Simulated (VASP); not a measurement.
## Ni: Ni into a neighbouring Ni vacancy

Aim: the barrier for one hop in Ni: Ni into a neighbouring Ni vacancy.

Calculated with VASP 6.6.1; PBEsol, spin-polarised from a ferromagnetic start (one magnetic atom a cell); plane waves and PAW (Ni), in the first sound run; inputs show where later runs differ.

### Step 1. The host crystal

Symmetry: Fm-3m, No. 225, cubic system. Conventional cell: a = 3.520 Å, b = 3.520 Å, c = 3.520 Å, α = 90.00°, β = 90.00°, γ = 90.00°. Nearest to Ni lie 12 Ni at 2.49 Å.

Structure file:

```cif
data_structure
_symmetry_space_group_name_H-M 'Fm-3m'
_symmetry_Int_Tables_number 225
_cell_length_a 3.5200
_cell_length_b 3.5200
_cell_length_c 3.5200
_cell_angle_alpha 90.000
_cell_angle_beta 90.000
_cell_angle_gamma 90.000
_cell_volume 43.61
loop_
_atom_site_label
_atom_site_type_symbol
_atom_site_symmetry_multiplicity
_atom_site_Wyckoff_symbol
_atom_site_fract_x
_atom_site_fract_y
_atom_site_fract_z
_atom_site_occupancy
Ni1 Ni 4 a 0.00000 0.00000 0.00000 1
```

### Step 2. Relax the host

First cell and atoms are relaxed at a raised cutoff, so that later runs start from this functional's own cell.

File INCAR:

```
SYSTEM = Ni
PREC = Accurate
ENCUT = 360
EDIFF = 1E-06
NELM = 120
ISMEAR = 1
SIGMA = 0.15
LREAL = .FALSE.
ALGO = Normal
GGA = PS
NBANDS = 12
ISPIN = 2
MAGMOM = 1
LASPH = .TRUE.
LMAXMIX = 4
LORBIT = 11
LWAVE = .FALSE.
LCHARG = .FALSE.
KPAR = 6
IBRION = 2
NSW = 40
ISIF = 3
EDIFFG = -0.02
POTIM = 0.4
```

File POSCAR:

```
Ni
1.0
    0.0000000000      1.7600000000      1.7600000000
    1.7600000000      0.0000000000      1.7600000000
    1.7600000000      1.7600000000      0.0000000000
Ni
1
Direct
    0.0000000000      0.0000000000      0.0000000000
```

File KPOINTS:

```
Automatic mesh
0
Gamma
16 16 16
0 0 0
```

The projector-augmented-wave data sets are Ni (PBE family, release 64).

Command:

```bash
$ mpirun -np 6 vasp_std
```

What it wrote:

```text
[banner, memory and clock lines left out]
running    6 mpi-ranks, on    1 nodes
 distrk:  each k-point on    1 cores,    6 groups
 distr:  one band on    1 cores,    1 groups

 POSCAR found type information on POSCAR Ni
 POSCAR found :  1 types and       1 ions
|                                                                             |
|           W    W    AA    RRRRR   N    N  II  N    N   GGGG   !!!           |
|           W    W   A  A   R    R  NN   N  II  NN   N  G    G  !!!           |
|           W    W  A    A  R    R  N N  N  II  N N  N  G       !!!           |
|           W WW W  AAAAAA  RRRRR   N  N N  II  N  N N  G  GGG   !            |
|           WW  WW  A    A  R   R   N   NN  II  N   NN  G    G                |
|           W    W  A    A  R    R  N    N  II  N    N   GGGG   !!!           |
|                                                                             |
|     For optimal performance we recommend to set                             |
|       NCORE = 2 up to number-of-cores-per-socket                            |
|     NCORE specifies how many cores store one orbital (NPAR=cpu/NCORE).      |
|     This setting can greatly improve the performance of VASP for DFT.       |
|     The default, NCORE=1 might be grossly inefficient on modern             |
|     multi-core architectures or massively parallel machines. Do your        |
|     Unfortunately you need to use the default for GW and RPA                |
|     calculations (for HF NCORE is supported but not extensively tested      |
|     yet).                                                                   |
|                                                                             |

|                                                                             |
|               ----> ADVICE to this user running VASP <----                  |
|                                                                             |
|     You enforced a specific xc type in the INCAR file but a different       |
|     [... a line on the potential file left out ...]
|     I HOPE YOU KNOW WHAT YOU ARE DOING!                                     |
|                                                                             |

 LDA part: xc-table for (Slater+PW92), standard interpolation
 POSCAR, INCAR and KPOINTS ok, starting setup
 FFT: planning ... GRIDC
 FFT: planning ... GRID_SOFT
 FFT: planning ... GRID
 WAVECAR not read
 entering main loop
       N       E                     dE             d eps       ncg     rms          rms(c)
DAV:   1     0.229313578712E+02    0.22931E+02   -0.35328E+03  7428   0.805E+02
DAV:   2    -0.658221883259E+01   -0.29514E+02   -0.27572E+02  7460   0.143E+02
DAV:   3    -0.732599161870E+01   -0.74377E+00   -0.74069E+00  7984   0.256E+01
DAV:   4    -0.733123885285E+01   -0.52472E-02   -0.52461E-02  7988   0.188E+00
DAV:   5    -0.733133663039E+01   -0.97778E-04   -0.97775E-04  8220   0.243E-01    0.106E+01
DAV:   6    -0.653363737681E+01    0.79770E+00   -0.16996E+01  8776   0.544E+01    0.656E+00
DAV:   7    -0.614229500887E+01    0.39134E+00   -0.30175E+00  8728   0.209E+01    0.181E+00
DAV:   8    -0.612649685020E+01    0.15798E-01   -0.18453E-02  9352   0.110E+00    0.959E-01
DAV:   9    -0.612358907693E+01    0.29078E-02   -0.16026E-03 10360   0.278E-01    0.279E-01
DAV:  10    -0.612270769450E+01    0.88138E-03   -0.10782E-03 10140   0.208E-01    0.439E-02
DAV:  11    -0.612271074069E+01   -0.30462E-05   -0.10026E-05  7724   0.279E-02    0.247E-02
DAV:  12    -0.612271143630E+01   -0.69561E-06   -0.27018E-06  5300   0.109E-02
   1 F= -.61227114E+01 E0= -.61227745E+01  d E =-.612271E+01  mag=     0.5908
 curvature:   0.00 expect dE= 0.000E+00 dE for cont linesearch  0.000E+00
 trial: gam= 0.00000 g(F)=  0.000E+00 g(S)=  0.624E-01 ort = 0.000E+00 (trialstep = 0.100E+01)
 search vector abs. value=  0.624E-01
 bond charge predicted
       N       E                     dE             d eps       ncg     rms          rms(c)
DAV:   1    -0.743456389369E+01   -0.13119E+01   -0.17195E+01  8648   0.562E+01    0.979E+00
DAV:   2    -0.647341682548E+01    0.96115E+00   -0.14763E+01  8812   0.512E+01    0.450E+00
DAV:   3    -0.616501029263E+01    0.30841E+00   -0.20762E+00  8772   0.183E+01    0.151E+00
DAV:   4    -0.614131252959E+01    0.23698E-01   -0.17374E-02  8540   0.842E-01    0.809E-01
DAV:   5    -0.613526683851E+01    0.60457E-02   -0.73048E-03  9440   0.513E-01    0.327E-01
DAV:   6    -0.613531006998E+01   -0.43231E-04   -0.67691E-04  8824   0.205E-01    0.104E-01
DAV:   7    -0.613529206384E+01    0.18006E-04   -0.37213E-05  9360   0.670E-02    0.126E-02
DAV:   8    -0.613529039039E+01    0.16734E-05   -0.64934E-07  6732   0.720E-03    0.534E-03
DAV:   9    -0.613529030063E+01    0.89758E-07   -0.54157E-08  3788   0.190E-03
   2 F= -.61352903E+01 E0= -.61354541E+01  d E =-.125789E-01  mag=     0.5790
 trial-energy change:   -0.012579  1 .order   -0.009697   -0.062368    0.042973
 step:   0.6303(harm=  0.5921)  dis= 0.00000  next Energy=    -6.143088 (dE=-0.204E-01)
 bond charge predicted
       N       E                     dE             d eps       ncg     rms          rms(c)
DAV:   1    -0.632602276416E+01   -0.19073E+00   -0.24750E+00  8792   0.228E+01    0.359E+00
DAV:   2    -0.620036561012E+01    0.12566E+00   -0.24188E+00  8932   0.185E+01    0.180E+00
DAV:   3    -0.614737464581E+01    0.52991E-01   -0.33643E-01  8696   0.762E+00    0.605E-01
DAV:   4    -0.614375184549E+01    0.36228E-02   -0.23740E-03  7860   0.357E-01    0.335E-01
DAV:   5    -0.614325612675E+01    0.49572E-03   -0.11176E-03  9560   0.200E-01    0.645E-02
DAV:   6    -0.614326012703E+01   -0.40003E-05   -0.11393E-05  7980   0.357E-02    0.384E-02
DAV:   7    -0.614326831463E+01   -0.81876E-05   -0.23805E-06  8032   0.207E-02    0.109E-02
DAV:   8    -0.614326889223E+01   -0.57759E-06   -0.24806E-07  3884   0.525E-03
   3 F= -.61432689E+01 E0= -.61434153E+01  d E =-.205575E-01  mag=     0.5825
 curvature:  -0.29 expect dE=-0.376E-07 dE for cont linesearch -0.376E-07
 trial: gam= 0.00000 g(F)=  0.371E-62 g(S)=  0.128E-06 ort =-0.894E-04 (trialstep = 0.926E+00)
 search vector abs. value=  0.128E-06
 reached required accuracy - stopping structural energy minimisation
```

It took 7.6 s on 6 MPI ranks of AMD EPYC 9R45, shared host; peak memory 0.7 GiB.

Lines that name or quote the potential files are left out of all logs, and their timing lines are given in words.

Parts of OUTCAR (step 2):

```text
ion  position               nearest neighbor table
   1  0.000  0.000  0.000-

  LATTYP: Found a face centered cubic cell.
 ALAT       =     3.5200000000

 Subroutine GETGRP returns: Found 48 space group operations
 (whereof 48 operations were pure point group operations)

The static configuration has the point symmetry O_h .

 Found    145 irreducible k-points:

   k-points           NKPTS =    145   k-points in BZ     NKDIM =    145   number of bands    NBANDS=     12

   dimension x,y,z NGX =    16 NGY =   16 NGZ =   16
   dimension x,y,z NGXF=    32 NGYF=   32 NGZF=   32

   ENCUT  =  360.0 eV  26.46 Ry    5.14 a.u.   3.85  3.85  3.85*2*pi/ulx,y,z

   NELECT =      10.0000    total number of electrons

 k-points in reciprocal lattice and weights: Automatic mesh
   0.00000000  0.00000000  0.00000000       0.000
   0.06250000  0.00000000  0.00000000       0.002
   0.12500000  0.00000000  0.00000000       0.002
   0.18750000  0.00000000  0.00000000       0.002
   0.25000000  0.00000000  0.00000000       0.002
   0.31250000  0.00000000  0.00000000       0.002
   0.37500000  0.00000000  0.00000000       0.002
   0.43750000  0.00000000  0.00000000       0.002
   0.50000000  0.00000000  0.00000000       0.001
[...]
-0.31250000  0.50000000  0.18750000       0.003
  -0.25000000  0.50000000  0.25000000       0.001

 average (electrostatic) potential at core
       1 -81.2152

 E-fermi :   9.9516

 spin component 1
 k-point     1 :       0.0000    0.0000    0.0000
  band No.  band energies     occupation
    ...
      2       7.4074      1.00000
      3       7.4074      1.00000
      4       7.4074      1.00000
      5       8.6705      1.00000
      6       8.6705      1.00000
      7      34.0773      0.00000
      8      38.3279      0.00000
      9      38.3279      0.00000
     10      38.3279      0.00000
     11      41.4361      0.00000
    ...

 k-point     2 :       0.0625    0.0000    0.0000
  band No.  band energies     occupation
    ...
      2       7.3639      1.00000
      3       7.4443      1.00000
      4       7.4443      1.00000
      5       8.6545      1.00000
      6       8.6545      1.00000
      7      33.6155      0.00000
      8      36.4694      0.00000
      9      37.9820      0.00000
     10      37.9820      0.00000
     11      41.9519      0.00000
    ...

 k-point     3 :       0.1250    0.0000    0.0000
  band No.  band energies     occupation
    ...
      2       7.2495      1.00000
      3       7.5374      1.00000
      4       7.5374      1.00000
      5       8.6238      1.00000
      6       8.6238      1.00000
      7      31.3313      0.00000
      8      35.2442      0.00000
      9      37.3303      0.00000
     10      37.3303      0.00000
     11      42.4955      0.00000
    ...

 k-point     4 :       0.1875    0.0000    0.0000
  band No.  band energies     occupation
    ...
      2       7.1134      1.00000
      3       7.6296      1.00000
      4       7.6296      1.00000
      5       8.6328      1.00000
      6       8.6328      1.00000
      7      28.1070      0.00000
      8      34.7788      0.00000
      9      36.7143      0.00000
     10      36.7143      0.00000
     11      42.5250      0.00000
    ...

 k-point     5 :       0.2500    0.0000    0.0000
  band No.  band energies     occupation
    ...
      2       7.0471      1.00000
      3       7.6494      1.00000
      4       7.6494      1.00000
      5       8.7454      1.00000
      6       8.7454      1.00000
      7      24.8721      0.00000
      8      34.2352      0.00000
      9      36.2227      0.00000
     10      36.2227      0.00000
     11      41.8931      0.00000
    ...

 k-point     6 :       0.3125    0.0000    0.0000
  band No.  band energies     occupation
    ...
      2       7.2244      1.00000
      3       7.5905      1.00000
      4       7.5905      1.00000
      5       8.9508      1.00000
      6       8.9508      1.00000
      7      21.8238      0.00000
      8      33.6119      0.00000
      9      35.8647      0.00000
     10      35.8647      0.00000
     11      40.4861      0.00000
    ...

  Total        0.0010516      0.0010516      0.0010516      0.0000000      0.0000000      0.0000000
  in kB        0.1631032      0.1631032      0.1631032      0.0000000      0.0000000      0.0000000
  external PRESSURE =       0.1631032 kB  Pullay stress =       0.0000000 kB

  energy-cutoff  :      360.00
  volume of cell :       10.33
      direct lattice vectors                 reciprocal lattice vectors
     0.000000000  1.728577487  1.728577487    -0.289255185  0.289255185  0.289255185
     1.728577487  0.000000000  1.728577487     0.289255185 -0.289255185  0.289255185
     1.728577487  1.728577487  0.000000000     0.289255185  0.289255185 -0.289255185

 POSITION                                       TOTAL-FORCE (eV/Angst)
 -----------------------------------------------------------------------------------
      0.00000      0.00000      0.00000        -0.000000     -0.000000     -0.000000
 -----------------------------------------------------------------------------------
    total drift:                                0.000000      0.000000      0.000000

  FREE ENERGIE OF THE ION-ELECTRON SYSTEM (eV)
  ---------------------------------------------------
  free  energy   TOTEN  =        -6.1432688922 eV

  energy  without entropy=       -6.1437081601  energy(sigma->0) =       -6.14341531

 reached required accuracy - stopping structural energy minimisation

 total charge
# of ion       s       p       d       tot
------------------------------------------
    1        0.523   0.551   8.332   9.406

 magnetization (x)
# of ion       s       p       d       tot
------------------------------------------
    1       -0.007  -0.024   0.618   0.588

[... 6 further parts left out ...]
```

CONTCAR:

```
Ni
   1.00000000000000
     0.0000000000000000    1.7285774869632353    1.7285774869632353
     1.7285774869632353    0.0000000000000000    1.7285774869632353
     1.7285774869632353    1.7285774869632353    0.0000000000000000
  Ni
     1
Direct
     0.0000000000000000    0.0000000000000000    0.0000000000000000
```

The cell holds one magnetic atom, so no antiferromagnetic order fits into it. The PAW data sets were made with PBE, which is usual practice but a small mismatch for other functionals. The run keeps the 48 symmetry operations of its start, so it cannot find a distortion of lower symmetry.

Relaxation path:

```
step  energy less that of the first step (eV)  largest force (eV/Å)  pressure (GPa)  volume (Å³)
   1                                   0.0000                0.0000          -10.78        10.90
   2                                  -0.0126                0.0000            8.10        10.00
   3                                  -0.0206                0.0000            0.02        10.33
```

```
conventional cell, symmetrised  before  after  change
                         a (Å)   3.520  3.457  -1.8 %
                         b (Å)   3.520  3.457  -1.8 %
                         c (Å)   3.520  3.457  -1.8 %
              volume (Å³/atom)   10.90  10.33  -5.3 %
```

The relaxed structure:

```xyz
1
Lattice="0.0000 1.7286 1.7286 1.7286 0.0000 1.7286 1.7286 1.7286 0.0000" Properties=species:S:1:pos:R:3 pbc="T T T"
Ni    0.0000    0.0000    0.0000
```

This step gave:

```
electronic cycles                                 : 29
electrons                                         : 10
free energy (TOTEN)                               : -6.143 eV
energy at zero smearing                           : -6.143 eV
Fermi energy                                      : 9.952 eV
moment of the cell, from the last line of the log : 0.5825 μB
labelled metallic, from the levels on this mesh   : yes
```

Spin moment in the PAW sphere by atom:

```
atom  spin moment in the PAW sphere (μB)
 Ni1                               0.588
```

The run ended after 3 ionic steps, 0.021 eV below its first step, once forces and stress met EDIFFG = -0.02.

(Part 1 of 5 ends here.)

[Lines on the potential files, build, host, timing and source positions are cut from VASP's logs without a mark.]

[Logs are printed without paths, hosts, clocks, repeated set-up lines and the standing remarks that a program may print on its own settings, such as how far it seeks lower states.]

[Hosts, paths, dates, database ids (printed as entryN), source tags and the programs' standing remarks are cut or masked in the printed files.]

[Runs that stopped without an error message from VASP are left out.]
